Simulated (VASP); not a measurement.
Data:

```
CELL_PARAMETERS angstrom
      2.87488     0.00000     0.00000
     -0.95829     2.71047     0.00000
      0.00000     0.00000    29.17322
ATOMIC_POSITIONS crystal
  Ta 0.75000 0.25000 0.29885
  Ta 0.25000 0.75000 0.37931
  Ta 0.75000 0.25000 0.45977
  Ta 0.25000 0.75000 0.54023
  Ta 0.75000 0.25000 0.62069
  Ta 0.25000 0.75000 0.70115
```

Method: PBE GGA, VASP's PBE PAW potentials (set 64) (plane waves; VASP). Numerical set-up: PREC = Normal, EDIFF = 1E-5, 400 eV cut-off, 10×10×1 Γ-centred mesh, first-order Methfessel-Paxton smearing of 0.10 eV, potentials Ta_pv.

**Question.** The ions are relaxed. What does this cell relax into?

**Answer.** 
```
CELL_PARAMETERS angstrom
      2.87488     0.00000     0.00000
     -0.95829     2.71047     0.00000
      0.00000     0.00000    29.17322
ATOMIC_POSITIONS crystal
  Ta 0.75000 0.25000 0.30232
  Ta 0.25000 0.75000 0.37891
  Ta 0.75000 0.25000 0.45979
  Ta 0.25000 0.75000 0.54021
  Ta 0.75000 0.25000 0.62109
  Ta 0.25000 0.75000 0.69768
```

**Question.** How much energy does the relaxation gain?

**Answer.** The energy (σ→0) changes by -10.8 meV/atom, in 8 ionic steps.

The cell is a thin slab with vacuum, built from Ta (bcc): (110) face.
